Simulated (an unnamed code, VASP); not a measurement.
# Cross-check of Te2Pt between VASP and the unnamed code, part 2 of 2

Aim: how closely do two programs agree when they are given the same cell, functional and k mesh? The cell is taken from a series of runs on this material, whose earlier steps may have relaxed, scaled, displaced or heated it; both programs get it as it stands.

VASP 6.6.1 and the unnamed code.

So far: Starting point; VASP: zone-centre phonons, PBE.

## Step 3: unnamed code: zone-centre phonons, PBE

Level of this step: the unnamed code beside VASP: Kohn-Sham DFT, plane waves, PBE (unnamed code).

The unnamed code runs on its PAW soft_1 files.

The same cell, functional, mesh and smearing now go to the unnamed code, which takes its cutoff from its data sets.

Input file input.yaml:

```yaml
crystal:
  lattice:
    - [3.8255058244, 0.0, 0.0]
    - [-1.9127529122, 3.3805971697, 0.0]
    - [0.0, 0.0, 31.0]
  atoms:
    - { symbol: Pt, position: [0.3358932654, 0.6717865307, 0.3225806452] }
    - { symbol: Te, position: [0.6653867006, 0.3307734013, 0.3730700582] }
    - { symbol: Te, position: [0.6653867006, 0.3307734013, 0.2720912322] }
  periodic: [true, true, false]
kpoints:
  mp_grid: { grid: [12, 12, 1] }
hamiltonian:
  xc: pbe
  pseudopotentials: { kind: paw, paw: { folder: soft_1 } }
scf:
  occupations: { method: methfessel_paxton, width: 0.2 }
output:
  eigenvalues: true
phonons:
  method: dfpt
```

Command:

```bash
$ dft run input.yaml --threads 4 --pin off --max-ram 16384MiB --backend cpu --events-out ev --progress --plain --runs-dir out
```

Numbers of over 12 decimals in the logs are rounded to 6 here.

What it wrote:

```text
Warning: crystal.symmetry: narrowed to the stabiliser of the run's FFT grids — unitary ops 4 → 2. A phonons.method: dfpt run fills in the rows of the dynamical matrix that it does not solve by its symmetry operations, which is exact only for operations that map its FFT grids onto themselves: filled in by any other, the frequencies could depend on the order in which like atoms are typed, or, by more than the grids' own error, on where the crystal sits among the grids' points. Excluded: 2 operations. The run can therefore solve more perturbations, solve them on more k-points, or both, and cost more. [rest of the remark cut]
Engine: dft, aarch64-unknown-linux-gnu
Pseudopotentials: kind: paw
Pseudopotential: Pt, paw, valence charge 18, recommended cutoff 420 eV (normal), soft_1/Pt.paw
Pseudopotential: Te, paw, valence charge 16, recommended cutoff 420 eV (normal), soft_1/Te.paw
Functional definition: PBE
  parameter kappa = 0.804
  parameter beta = 0.066725
  exchange = pbe_x(kappa = kappa, mu = beta*pi^2/3)
  correlation = pbe_c(beta = beta)
Crystal: 3 atoms, lattice volume = 400.907 Å³
Basis set: ecut = 420 eV, 7855 PW (Γ), exchange–correlation on 54×54×432 points (8 copies of the dense FFT grid, shifted against one another)
Bands: 30, of which v1, the nominal top of the filled ones, is band 25 counted from 1 (24 counted from 0)
Symmetry: 4 space group operations
k-points: 43 of 144 (irreducible under 2 space group operations, time reversal used)
Non-local potential: Pt, projectors of the file, l = 0: 3, l = 1: 2, l = 2: 2, l = 3: 1
Non-local potential: Te, projectors of the file, l = 0: 2, l = 1: 2, l = 2: 2, l = 3: 1
PAW form: soft (Blöchl's): semilocal exchange-correlation on the pseudo side does not see the compensation charge
PAW one-centre angular grid: Pt, 590 points (default); XC on 64 Gauss nodes
PAW one-centre angular grid: Te, 590 points (default); XC on 64 Gauss nodes
Initial density: superposition of atomic densities (neutral atoms: chi_scale 0, normalization atom)
Initial wavefunctions: pseudopotential atomic-orbital guess
Functional: x = pbe(κ = 0.804, μ = 0.219515), c = pbe(β = 0.066725)
iter 1 solved again at ethr=2.61e-3 eV; its pass at ethr=3.10e-3 eV (dr2=1.30e0 eV) is discarded
SCF iter   1: F=—  HF=-26485.299621 eV  |F-HF|=—  |Δ(HF+E_count)|=         —  Δρ=1.98e-2  dr2=1.31e0  ethr=2.61e-3  ⟨swp⟩=1.5  Hψ=10514  notcnv=0
preconditioner: auto → LDOS  [metal: Δε(μ)=0.036 eV  Ē_g=8.052 eV  σ=0.200 eV  W_gap=0.15  n_scr=40 (ndim 8)  ℏωp=8.7 eV  f_vac=0.764  D(μ)=2.52/eV (n_scr^D=10)  β→1.0]
SCF iter   2: F=—  HF=-26485.072091 eV  |F-HF|=—  |Δ(HF+E_count)|=   2.28e-1  S|Δr|=    0.00e0  Δρ=7.15e-3  dr2=2.50e-1  ethr=2.61e-3  ⟨swp⟩=4.0  Hψ=3265  notcnv=0
SCF iter   3: F=—  HF=-26485.008590 eV  |F-HF|=—  |Δ(HF+E_count)|=   6.35e-2  S|Δr|=    0.00e0  Δρ=3.01e-3  dr2=4.59e-2  ethr=5.00e-4  ⟨swp⟩=3.0  Hψ=3339  notcnv=0  defer=2
SCF iter   4: F=—  HF=-26484.998406 eV  |F-HF|=—  |Δ(HF+E_count)|=   1.02e-2  S|Δr|=    0.00e0  Δρ=9.29e-4  dr2=4.51e-3  ethr=9.19e-5  ⟨swp⟩=3.0  Hψ=2684  notcnv=0  defer=2
SCF iter   5: F=—  HF=-26484.997981 eV  |F-HF|=—  |Δ(HF+E_count)|=   4.26e-4  S|Δr|=    0.00e0  Δρ=2.41e-4  dr2=3.40e-4  ethr=9.01e-6  ⟨swp⟩=3.0  Hψ=2720  notcnv=0  defer=2
SCF iter   6: F=—  HF=-26484.998164 eV  |F-HF|=—  |Δ(HF+E_count)|=   1.84e-4  S|Δr|=    0.00e0  Δρ=5.57e-5  dr2=2.00e-5  ethr=6.80e-7  ⟨swp⟩=3.0  Hψ=2219  notcnv=0  defer=2
SCF iter   7: F=—  HF=-26484.998166 eV  |F-HF|=—  |Δ(HF+E_count)|=   1.51e-6  S|Δr|=    0.00e0  Δρ=1.19e-5  dr2=7.72e-7  ethr=4.00e-8  ⟨swp⟩=3.7  Hψ=2863  notcnv=0  defer=2
SCF iter   8: F=—  HF=-26484.998266 eV  |F-HF|=—  |Δ(HF+E_count)|=   1.01e-4  S|Δr|=    0.00e0  Δρ=3.64e-6  dr2=9.37e-8  ethr=1.54e-9  ⟨swp⟩=3.5  Hψ=2847  notcnv=0  defer=2
SCF iter   9: F=—  HF=-26484.998266 eV  |F-HF|=—  |Δ(HF+E_count)|=   1.16e-7  S|Δr|=    0.00e0  Δρ=1.49e-6  dr2=1.42e-8  ethr=1.87e-10  ⟨swp⟩=3.0  Hψ=2587  notcnv=0  defer=2
SCF iter  10: F=—  HF=-26484.998266 eV  |F-HF|=—  |Δ(HF+E_count)|=   9.02e-9  S|Δr|=    0.00e0  Δρ=3.86e-7  dr2=1.13e-9  ethr=2.84e-11  ⟨swp⟩=3.1  Hψ=2740  notcnv=0  defer=2
SCF iter  11: F=—  HF=-26484.998266 eV  |F-HF|=—  |Δ(HF+E_count)|=   3.39e-9  S|Δr|=    0.00e0  Δρ=1.30e-7  dr2=1.14e-10  ethr=2.25e-12  ⟨swp⟩=3.5  Hψ=2844  notcnv=0  defer=2
SCF iter  12: F=—  HF=-26484.998266 eV  |F-HF|=—  |Δ(HF+E_count)|=  6.11e-10  S|Δr|=    0.00e0  Δρ=4.71e-8  dr2=1.44e-11  ethr=1.00e-12  ⟨swp⟩=2.1  Hψ=1736  notcnv=0  defer=2
SCF iter  13: F=-26484.998266 eV  HF=-26484.998266 eV  |F-HF|=5.46e-11  |Δ(HF+E_count)|=  3.02e-10  S|Δr|=    0.00e0  Δρ=1.43e-8  dr2=1.76e-12  ethr=1.00e-12  ⟨swp⟩=15.3  Hψ=9192  notcnv=0
SCF 1 converged in 13 iterations: F = -26484.998266 eV  dr2 = 1.76e-12
  greatest PAW one-centre occupation: 1.000 electrons in one spin orbital (limit 2), on the Pt atom at site 0 (counted from 0), in its partial waves of l = 0
DFPT response loops at Γ: preconditioner auto → none (partly filled bands, converged f_vac=0.765); β = 0.50; Broyden in place of MSR1
SCF converged after 13 iterations
Stability not checked: this state was not tested for a lower state beside it, because cold or Methfessel-Paxton smearing, or corrected tetrahedra, fill the levels in a way that the test cannot read (fill_not_monotonic; see scf.lower_state_search)
Free energy (F): -26484.998266 eV
Harris-Foulkes:  -26484.998266 eV  (|F-HF|=5.46e-11)
Internal energy: -26484.994392 eV  (E = F + TS)
E sigma→0 (E₀):  -26484.997298 eV
Entropy (-TS):   -0.003874 eV (-1.291 meV/atom)
Fermi energy:    -4.096902 eV
Step filling:    the computed levels leave a gap of 0.0182 eV = 0.1 smearing widths at the electron count; against every level under it full and every level over it empty, smearing changes F+E_penalty+E_count by -1.001 meV and its σ→0 estimate by -0.033 meV
--- Per-component energies (eV) ---
  E_band       = -1586.269446
  E_kinetic    = 941.211461
  E_local      = -113652.513697  (includes V_loc(G=0)·N_el)
  E_nonlocal   = 333.945722
  E_hartree    = 56186.020841
  E_xc         = -476.819958
  E_vxc        = -474.496419  (∫ρ·V_xc dr)
  E_paw        = -18824.703825  (= ΣΔE_a)
  E_vpaw       = -1106.459167  (= ΣTr[D̂ρ^β])
  E_aug_tail   = 0.001268  (compensation charges beyond the density's cutoff)
  E_ewald      = 49007.863795
  E_smearing   = -0.003874  (= −TS)
  E_closure    = -0.000000  (closes the sum)
  Σ components = -26484.998266   (vs F -26484.998266, Δ=0.00e0)
--- Band table (eV; the first three rows and the last of 43) ---
  k-point 0: bands = [... 21 lower, -6.8399, -5.4755, -3.2622, -3.1422, -3.1257, -3.0599, -1.4369 (-1.4370°), -0.4283, ... 1 higher]
  k-point 1: bands = [... 21 lower, -6.8982, -5.3880, -3.7588, -3.5016, -3.2560, -3.0921, -1.0192 (-1.0193°), -0.2883, ... 1 higher]
  k-point 2: bands = [... 21 lower, -7.0820, -5.3024, -4.5653, -4.0779, -3.7406, -3.0073, -0.5231 (-0.5235°), -0.0052, ... 1 higher]
  k-point 42: bands = [... 21 lower, -7.5273, -6.7153, -6.7066, -5.3853, -3.9742, -2.8507, -0.9598, 0.6176, ... 1 higher]
  ° read free of the cell's end (the report's vacuum.weakly_bound_levels)
--- Phonons (Γ-DFPT): 9 representative perturbations + reference, on 43 of 144 k-points (Σ response iterations 43) ---
  ASR residual: 1.339e-4 → 0.000e0 eV/Å²; symmetrization residual: 8.177e-5 eV/Å²
  The last average, over the group as it would stand without the narrowing to the FFT grids, took up to 9.064e-6 eV/Å² of the zone centre's force constants
  ASR residual per site (eV/Å²): 1.34e-4 5.38e-5 7.12e-5
  Γ frequencies (cm⁻¹): 0.00 0.00 0.00 89.41 89.90 112.36 118.45 120.48 154.01
  non-analytic LO–TO correction: not included (Born effective charges unavailable; polar crystals: no LO–TO splitting at Γ)
```

Elapsed: 3 min, on 4 threads of Arm Neoverse V1, shared host; peak memory 1.9 GiB.

## Step 4: Differences

Known differences besides the potentials themselves: the unnamed code cuts the interaction across the vacuum, VASP repeats the sheet without a dipole correction; the data sets hold 50 valence electrons in the unnamed code (on its PAW soft_1 files) and 22 in VASP; the cutoff is 420 eV in the unnamed code and 500 eV in VASP. Total energies have different zeros and are not compared.

Compared:

```csv
quantity,unnamed code,VASP,difference
optical mode 1 (cm⁻¹),89.4,89.3,+0.12 %
optical mode 2 (cm⁻¹),89.9,89.6,+0.28 %
optical mode 3 (cm⁻¹),112.4,111.7,+0.56 %
optical mode 4 (cm⁻¹),118.5,118.6,-0.10 %
optical mode 5 (cm⁻¹),120.5,120.8,-0.24 %
optical mode 6 (cm⁻¹),154.0,154.3,-0.16 %
```

Modes are paired by rising frequency, not by their patterns, so a pair may set unlike modes beside each other; they are those without the splitting of longitudinal modes. Where the cell holds vacuum, a pressure given here is an average over it and none of the material.

## Step 5: Outcome

| Property | Result |
| --- | --- |
| r.m.s. difference of the optical zone-centre modes, each program's sorted by frequency (zone-centre phonons, PBE) | 0.32 cm⁻¹ |
| difference in optical mode 3 (zone-centre phonons, PBE) | +0.6 % |

In words: The r.m.s. difference of the optical zone-centre modes, each program's sorted by frequency is 0.32 cm⁻¹ (zone-centre phonons, PBE). The data sets hold unlike numbers of valence electrons (50 in the unnamed code and 22 in VASP), so part of the differences may come from the potentials. Among the rows given in per cent, the largest difference of the zone-centre phonons, PBE pair is in optical mode 3, +0.6 %. Such differences can come from data sets, numerical settings and the points named under the comparisons, not from the functional's error against experiment.

[Lines on the potential files, build, host, timing and source positions are cut from VASP's logs without a mark.]

[Logs are printed without paths, hosts, clocks, repeated set-up lines and the standing remarks that a program may print on its own settings, such as how far it seeks lower states.]

[Hosts, paths, dates, database ids (printed as entryN), source tags and the programs' standing remarks are cut or masked in the printed files.]

[VASP runs that did not converge can be left out without a line of their own.]
